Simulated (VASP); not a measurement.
All values below come from PBEsol GGA, VASP's PBE PAW potentials (set 64) (plane waves; VASP 6.6.1).

A VASP calculation is set up with these files.

KPOINTS:
```
Automatic mesh
0
Gamma
9 9 8
0 0 0
```

### POSCAR
```
SrAlSi
1
    4.2398634195     0.0000000000     0.0000000000
   -2.1199317097     3.6718289925     0.0000000000
    0.0000000000    -0.0000000000     4.6638673603
Sr Al Si
1 1 1
Direct
  0.0000000000   1.0000000000   1.0000000000
  0.6666670000   0.3333330000   0.5000000000
  0.3333330000   0.6666670000   0.5000000000
```

INCAR:
```
# general
SYSTEM  = SrAlSi
PREC    = Accurate
ENCUT   = 400
LREAL   = .FALSE.   # projection in real space or not
LASPH   = .TRUE.   # aspherical one-centre terms

# electronic loop
EDIFF   = 1E-7   # SCF stop (eV)
NELM    = 100
ALGO    = Normal
LMAXMIX = 4

# smearing
ISMEAR  = -5

# functional
GGA     = PS

# ions
ISIF    = 2   # forces and stress, cell fixed

# output
LWAVE   = .FALSE.
LCHARG  = .TRUE.
LORBIT  = 11
NEDOS   = 601

# other
LEFG    = .TRUE.
```

POTCAR, in this order: Sr_sv Al Si (PBE.64 set). Program: vasp_std.

Output of the run:

File OSZICAR:
```
       N       E                     dE             d eps       ncg     rms          rms(c)
DAV:   1     0.496906476903E+02    0.49691E+02   -0.62692E+03  1440   0.982E+02
DAV:   2    -0.990637963690E+01   -0.59597E+02   -0.57007E+02  1672   0.185E+02
DAV:   3    -0.130020351491E+02   -0.30957E+01   -0.30674E+01  2196   0.376E+01
DAV:   4    -0.131217129829E+02   -0.11968E+00   -0.11961E+00  2028   0.693E+00
DAV:   5    -0.131235739002E+02   -0.18609E-02   -0.18622E-02  2088   0.896E-01    0.178E+01
DAV:   6    -0.129621512085E+02    0.16142E+00   -0.24132E-01  1736   0.274E+00    0.108E+01
DAV:   7    -0.129265836387E+02    0.35568E-01   -0.22592E-01  1980   0.304E+00    0.812E-01
DAV:   8    -0.129223113203E+02    0.42723E-02   -0.37245E-02  1692   0.102E+00    0.310E-01
DAV:   9    -0.129223909421E+02   -0.79622E-04   -0.19168E-03  1904   0.298E-01    0.112E-01
DAV:  10    -0.129223946907E+02   -0.37486E-05   -0.13984E-04  1856   0.751E-02    0.304E-02
DAV:  11    -0.129223956550E+02   -0.96435E-06   -0.13139E-05  1804   0.220E-02    0.123E-02
DAV:  12    -0.129223976184E+02   -0.19633E-05   -0.27558E-06  2004   0.946E-03    0.381E-03
DAV:  13    -0.129223963028E+02    0.13155E-05   -0.64773E-07  1804   0.410E-03    0.144E-03
DAV:  14    -0.129223962210E+02    0.81844E-07   -0.24883E-08   980   0.114E-03
   1 F= -.12922396E+02 E0= -.12922396E+02  d E =0.000000E+00
```

OUTCAR:
```
------------------------ aborting loop because EDIFF is reached ----------------------------------------
  FORCE on cell =-STRESS in cart. coord.  units (eV):
  Direction    XX          YY          ZZ          XY          YZ          ZX
  --------------------------------------------------------------------------------------
  Total        0.0340342      0.0340342     -0.1298535      0.0000000      0.0000000      0.0000000
  in kB        0.7510095      0.7510093     -2.8653890      0.0000000      0.0000000      0.0000000
  external PRESSURE =      -0.4544568 kB  Pullay stress =       0.0000000 kB
  volume of cell :       72.61
      direct lattice vectors                 reciprocal lattice vectors
     4.239863419  0.000000000  0.000000000     0.235856654  0.136171919  0.000000000
    -2.119931710  3.671828993  0.000000000     0.000000000  0.272343838  0.000000000
     0.000000000  0.000000000  4.663867360     0.000000000  0.000000000  0.214414331
  FREE ENERGIE OF THE ION-ELECTRON SYSTEM (eV)
  ---------------------------------------------------
  free  energy   TOTEN  =       -12.9223962210 eV

  energy  without entropy=      -12.9223962210  energy(sigma->0) =      -12.92239622

 total charge

# of ion       s       p       d       tot
------------------------------------------
    1        2.013   5.738   0.252   8.003
    2        0.415   0.406   0.000   0.822
    3        0.755   0.920   0.000   1.675
--------------------------------------------------
tot          3.184   7.064   0.252  10.499
```
(Selected blocks of OUTCAR.)

### OUTCAR
```
 val. band max:        4.7255898768   @ k =   0.2222   0.2222   0.2500

 cond. band min:       4.6805538193   @ k =   0.2222   0.0000   0.0000


 Fermi energy:         4.7180817807

 k-point     1 :       0.0000    0.0000    0.0000
  band No.  band energies     occupation
      1     -30.4507      2.00000
      2     -12.5991      2.00000
      3     -12.4280      2.00000
      4     -12.4280      2.00000
      5      -5.0695      2.00000
      6       3.0942      2.00000
      7       3.3134      2.00000
      8       3.3135      2.00000
      9       4.3503      1.90266
     10       5.5775      0.00000
     11       7.1090      0.00000
     12       7.1091      0.00000

 k-point     2 :       0.1111    0.0000    0.0000
  band No.  band energies     occupation
      1     -30.4493      2.00000
      2     -12.5946      2.00000
      3     -12.4547      2.00000
      4     -12.4337      2.00000
      5      -4.9355      2.00000
      6       2.4274      2.00000
      7       3.0987      2.00000
      8       3.1952      2.00000
      9       4.5406      1.32526
     10       6.1165      0.00000
     11       6.9962      0.00000
     12       7.3777      0.00000

 k-point     3 :       0.2222    0.0000    0.0000
  band No.  band energies     occupation
      1     -30.4458      2.00000
      2     -12.5833      2.00000
      3     -12.5208      2.00000
      4     -12.4481      2.00000
      5      -4.5492      2.00000
      6       1.0547      2.00000
      7       2.9386      2.00000
      8       3.1252      2.00000
      9       4.6806      0.58680
     10       5.9532      0.00000
     11       7.7738      0.00000
     12       8.0827      0.00000

 k-point     4 :       0.3333    0.0000    0.0000
  band No.  band energies     occupation
      1     -30.4417      2.00000
      2     -12.5937      2.00000
      3     -12.5704      2.00000
      4     -12.4643      2.00000
      5      -3.9648      2.00000
      6      -0.2311      2.00000
...
```

For a metal the tetrahedron method with Blöchl corrections gives inexact stress and forces.

The structure comes from a computed database's SrAlSi entry (P-6m2); how it stands against other phases isn't given here. It was relaxed first. The electron count is odd and the run is not spin-polarised, which forces a metal.
